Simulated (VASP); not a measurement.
Given:

```
CELL_PARAMETERS angstrom
      1.37757    -2.38602     0.00000
      1.37757     2.38602     0.00000
      0.00000     0.00000     4.34116
ATOMIC_POSITIONS crystal
  Os 0.33333 0.66667 0.25000
  Os 0.66667 0.33333 0.75000
```

The numbers are results of PBE GGA, VASP's PBE PAW potentials (set 64) (plane waves; VASP), not measurements. Numerical set-up: 480 eV cut-off, 18×18×10 Γ-centred mesh, first-order Methfessel-Paxton smearing of 0.10 eV, potentials Os.

Each row applies one change to this cell, which was relaxed at other settings and keeps the small stress of the first row; at a fixed cut-off the stress holds a Pulay part, so it need not integrate to ΔE exactly. Stress is in GPa, positive when the cell is compressed.

| change | ΔE (meV/atom) | σxx | σyy | σzz | largest shear component, with its sign (GPa) | largest force (eV/Å) |
|---|---|---|---|---|---|---|
| none | 0.0 | -0.49 | -0.49 | 1.33 | 0.00 | 0.000 |
| uniaxial strain of +0.5 % along z | 0.2 | -1.65 | -1.65 | -2.65 | 0.00 | 0.000 |
| uniaxial strain of -0.5 % along z | 1.6 | 0.75 | 0.75 | 5.41 | 0.00 | 0.000 |
| uniaxial strain of +1.0 % along z | ? | ? | ? | ? | ? | ? |
| uniaxial strain of -1.0 % along z | 5.0 | 2.09 | 2.09 | 9.57 | 0.00 | 0.000 |
| uniaxial strain of +1.5 % along z | 5.9 | -3.80 | -3.80 | -10.17 | 0.00 | 0.000 |
| uniaxial strain of -1.5 % along z | 10.3 | 3.53 | 3.53 | 13.80 | 0.00 | 0.000 |
| uniaxial strain of +2.0 % along z | ? | ? | ? | ? | ? | ? |
| uniaxial strain of -2.0 % along z | 17.4 | 5.04 | 5.04 | 18.17 | 0.00 | 0.000 |
| uniaxial strain of +2.5 % along z | 18.0 | -5.72 | -5.72 | -17.18 | 0.00 | 0.000 |
| uniaxial strain of -2.5 % along z | 26.5 | 6.58 | 6.58 | 22.77 | 0.00 | 0.000 |
| uniaxial strain of +3.0 % along z | 26.3 | -6.58 | -6.58 | -20.54 | 0.00 | 0.000 |
| uniaxial strain of -3.0 % along z | 37.6 | 8.13 | 8.13 | 27.66 | 0.00 | 0.000 |

### Question
Complete the blanks.

### Answer

- uniaxial strain of +1.0 % along z, ΔE (meV/atom): 2.2
- uniaxial strain of +1.0 % along z, σxx: -2.75
- uniaxial strain of +1.0 % along z, σyy: -2.75
- uniaxial strain of +1.0 % along z, σzz: -6.48
- uniaxial strain of +1.0 % along z, largest shear component, with its sign (GPa): 0.00
- uniaxial strain of +1.0 % along z, largest force (eV/Å): 0.000
- uniaxial strain of +2.0 % along z, ΔE (meV/atom): 11.2
- uniaxial strain of +2.0 % along z, σxx: -4.79
- uniaxial strain of +2.0 % along z, σyy: -4.79
- uniaxial strain of +2.0 % along z, σzz: -13.73
- uniaxial strain of +2.0 % along z, largest shear component, with its sign (GPa): 0.00
- uniaxial strain of +2.0 % along z, largest force (eV/Å): 0.000

Failed runs are left out, and for metals the shear rows, which the mesh's noise covers.

The compound is Os in the hcp structure.
